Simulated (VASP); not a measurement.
A run of VASP 6.6.1 is set up as follows.

The input INCAR:

```
SYSTEM = Cu5C2
ALGO = Normal
EDIFF = 1E-6
ENCUT = 520
GGA = PE
ISIF = 2
ISMEAR = -1
IVDW = 12
LASPH = .True.
LCHARG = .False.
LREAL = .False.
LWAVE = .False.
NBANDS = 40
NELM = 80
PREC = Accurate
SIGMA = 0.05
```

Contents of KPOINTS:

```
k-points
0
Gamma
  12 12 1
  0 0 0
```

Contents of POSCAR:

```
Cu5C2
1.0
    2.5560000000      0.0000000000      0.0000000000
   -1.2780000000      2.2135609321      0.0000000000
    0.0000000000      0.0000000000     24.7480000000
Cu C
5 2
Direct
    0.0000000000      0.0000000000      0.2626474867
    0.3333333333      0.6666666667      0.3469775335
    0.6666666667      0.3333333333      0.4313075804
    0.0000000000      0.0000000000      0.5156376273
    0.3333333333      0.6666666667      0.5999676742
    0.3333333333      0.6666666667      0.7373525133
    0.6666666667      0.3333333333      0.7373525133
```

Potentials or basis: VASP PAW PBE potentials, release 64 (Cu, C).

Run with:

```sh
$ cat potpaw_PBE.64/Cu/POTCAR potpaw_PBE.64/C/POTCAR > POTCAR
$ mpirun -np 1 vasp_std > vasp.out
```

Question: Estimate the band gap on the k mesh.

Answer: None (metal or under the smearing width).

Question: Predict the dispersion energy per atom.

Answer: -0.378 eV.

Question: What does it give for the largest force?

Answer: 0.161 eV/Å.

Forces on the atoms (eV/Å):
```
Cu   0.000  0.000  0.161
Cu   0.000  0.000  0.102
Cu   0.000  0.000  0.007
Cu   0.000  0.000 -0.069
Cu   0.000  0.000 -0.119
C    0.000  0.000 -0.051
C    0.000  0.000 -0.031
```

Timing: the PBE+D3(BJ) single point behind this (7 atoms in its input) took 1.9 min of wall time on one MPI rank of Intel Xeon 6975P-C (Granite Rapids). The host was shared with other jobs, which can slow a run.
